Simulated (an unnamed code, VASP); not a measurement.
# P2WSe2 (2H-WSe2 under blue phosphorene, AB) in two plane-wave programs, part 2 of 2

One calculation is typed for both programs; each brings its own data sets. How far apart do they land? Of the first pair: The structure shown is the start of the unnamed-code relaxation below; VASP solves that cell, so the two are compared at the walk's first step.

VASP 6.6.1 and the unnamed code.

So far: The starting structure; the unnamed code: relaxation, LDA; VASP: single point, LDA, start cell, pair 1.

**4. Comparison**

Known differences besides the potentials themselves: the two LDA forms differ slightly; the unnamed code cuts the interaction across the vacuum, VASP repeats the sheet with a dipole correction (LDIPOL); the data sets hold 56 valence electrons in the unnamed code (on its default PAW (the set named soft_2) files) and 28 in VASP; the cutoff is 420 eV in the unnamed code and 520 eV in VASP; VASP's log shows a relativistic correction to its local exchange, the unnamed code's none. Total energies have different zeros and are not compared.

Forces (eV/Å; atoms numbered as in POSCAR):

```csv
atom,"unnamed code x, y, z","VASP x, y, z"
Se1,"0.000, 0.000, 3.024","0.000, 0.000, 3.060"
Se2,"0.000, 0.000, -2.848","0.000, 0.000, -2.883"
W3,"0.000, 0.000, -0.079","0.000, 0.000, -0.080"
P4,"0.000, 0.000, 0.203","0.000, 0.000, 0.275"
P5,"0.000, 0.000, -0.300","0.000, 0.000, -0.371"
```

The forces differ by 29 meV/Å r.m.s., which is 2.7 % of the r.m.s. force of 1.092 eV/Å (both taken over all components). Where the cell holds vacuum, a pressure given here is an average over it and none of the material.

**5. The unnamed code: relaxation, LDA**

This run makes the geometry at which the two programs are then compared.

The structure compared here is the end of the unnamed-code relaxation.

This is the run of step 2 again, met here at its other cell.

**6. VASP: single point, LDA, relaxed cell, pair 2**

The same cell, functional (in two slightly different forms), mesh and smearing now go to VASP, with its own data sets.

Input file INCAR:

```
SYSTEM = P2WSe2
PREC = Accurate
ENCUT = 520
EDIFF = 1E-06
NELM = 120
ISMEAR = -1
SIGMA = 0.05
LREAL = .FALSE.
ALGO = Normal
GGA = CA
NBANDS = 20
LASPH = .TRUE.
LORBIT = 11
LWAVE = .FALSE.
LCHARG = .FALSE.
ISIF = 2
LDIPOL = .TRUE.
IDIPOL = 3
DIPOL = 0.5 0.5 0.328
LVHAR = .TRUE.
GGA_COMPAT = .FALSE.
EFERMI = MIDGAP
NELMDL = -8
KPAR = 2
```

Input file POSCAR:

```
P2WSe2
1.0
    3.2421412639      0.0000000000      0.0000000000
   -1.6210706319      2.8077766972      0.0000000000
    0.0000000000      0.0000000000     40.0606958676
Se W P
2 1 2
Direct
    0.3333333333      0.6666666667      0.2336203600
    0.3333333333      0.6666666667      0.3169576046
    0.0000000000      0.0000000000      0.2752170896
    0.0000000000      0.0000000000      0.3908472859
    0.6666666667      0.3333333333      0.4216521616
```

Input file KPOINTS:

```
Automatic mesh
0
Gamma
12 12 1
0 0 0
```

The projector-augmented-wave data sets are Se, W and P (LDA family, release 64).

Command:

```
$ mpirun -np 2 vasp_std
```

Numbers of over 12 decimals in the logs are rounded to 6 here.

What it wrote:

```text
[... set-up lines as in an earlier step ...]
 entering main loop
       N       E                     dE             d eps       ncg     rms          rms(c)
DAV:   1     0.211364899103E+03    0.21136E+03   -0.91338E+03   760   0.101E+03
DAV:   2    -0.814716650383E+01   -0.21951E+03   -0.20913E+03  1164   0.184E+02
DAV:   3    -0.365036338185E+02   -0.28356E+02   -0.28076E+02   940   0.793E+01
DAV:   4    -0.372961873811E+02   -0.79255E+00   -0.78767E+00  1120   0.156E+01
[...]
DAV:  26    -0.361683386314E+02   -0.12797E-05   -0.19440E-08   524   0.386E-04    0.149E-04
DAV:  27    -0.361683396628E+02   -0.10313E-05   -0.21447E-08   528   0.350E-04    0.106E-04
DAV:  28    -0.361683398491E+02   -0.18630E-06   -0.27357E-09   428   0.165E-04
   1 F= -.36168340E+02 E0= -.36168337E+02  d E =-.614075E-05
```

OUTCAR, selected parts (step 6):

```text
  Total       -0.0522912     -0.0522912     -0.0347213     -0.0000000      0.0000000      0.0000000
  in kB       -0.2297345     -0.2297345     -0.1525433     -0.0000000      0.0000000      0.0000000
  external PRESSURE =      -0.2040041 kB  Pullay stress =       0.0000000 kB

 POSITION                                       TOTAL-FORCE (eV/Angst)
 -----------------------------------------------------------------------------------
     -0.00000      1.87185      9.35899         0.000000     -0.000000     -0.022041
     -0.00000      1.87185     12.69754         0.000000     -0.000000      0.022156
      0.00000      0.00000     11.02539        -0.000000     -0.000000     -0.001187
      0.00000      0.00000     15.65761        -0.000000     -0.000000      0.080440
      1.62107      0.93593     16.89168         0.000000      0.000000     -0.079367
 -----------------------------------------------------------------------------------
    total drift:                               -0.000000     -0.000000      0.000325

  FREE ENERGIE OF THE ION-ELECTRON SYSTEM (eV)
  ---------------------------------------------------
  free  energy   TOTEN  =       -36.1683398491 eV

  energy  without entropy=      -36.1683337083  energy(sigma->0) =      -36.16833678

[... 1 part as in an earlier step ...]

[... 2 further parts left out ...]
[key lines of the parts left out:]
E-fermi :  -1.9632
```

**7. Comparison**

What differs besides the data sets and the points named for the pairs above, as far as they apply: the data sets hold 56 valence electrons in the unnamed code (on its default PAW (the set named soft_2) files) and 28 in VASP. Total energies have different zeros and are not compared.

Both answers:

```csv
quantity,unnamed code,VASP,difference
gap on the k mesh (eV),0.933,0.969,-0.036
```

Forces (eV/Å; atoms numbered as in POSCAR):

```csv
atom,"unnamed code x, y, z","VASP x, y, z"
Se1,"0.000, 0.000, -0.001","0.000, 0.000, -0.022"
Se2,"0.000, 0.000, 0.000","0.000, 0.000, 0.022"
W3,"0.000, 0.000, 0.000","0.000, 0.000, -0.001"
P4,"0.000, 0.000, 0.000","0.000, 0.000, 0.080"
P5,"0.000, 0.000, 0.000","0.000, 0.000, -0.079"
```

The forces differ by 30 meV/Å r.m.s., where the r.m.s. force is 0.000 eV/Å in the unnamed code and 0.030 eV/Å in VASP: the atoms lie near their places of rest in the unnamed code, so a percentage would say little (all taken over all components). A gap on the mesh is an upper bound, since the band edges may lie between its points; neither run holds spin-orbit coupling, which can move the band edges of a compound of W. Where the cell holds vacuum, a pressure given here is an average over it and none of the material.

**8. What came out**

```
r.m.s. force difference (single point, LDA, start cell, pair 1)   : 2.7 % of the r.m.s. force
r.m.s. force difference (single point, LDA, relaxed cell, pair 2) : 30 meV/Å
```

In words: The r.m.s. force difference is 30 meV/Å (single point, LDA, relaxed cell, pair 2), beyond the 12 meV/Å picked in this series as the mark of a large difference. The data sets hold unlike numbers of valence electrons (56 in the unnamed code and 28 in VASP), so part of the differences may come from the potentials. What causes the difference of the single point, LDA, relaxed cell, pair 2 pair stays open here. How closely two codes agree says nothing of how well the functional describes the real material.

[Lines on the potential files, build, host, timing and source positions are cut from VASP's logs without a mark.]

[Logs are printed without paths, hosts, clocks, repeated set-up lines and the standing remarks that a program may print on its own settings, such as how far it seeks lower states.]

[Hosts, paths, dates, database ids (printed as entryN), source tags and the programs' standing remarks are cut or masked in the printed files.]

[VASP runs that did not converge can be left out without a line of their own.]
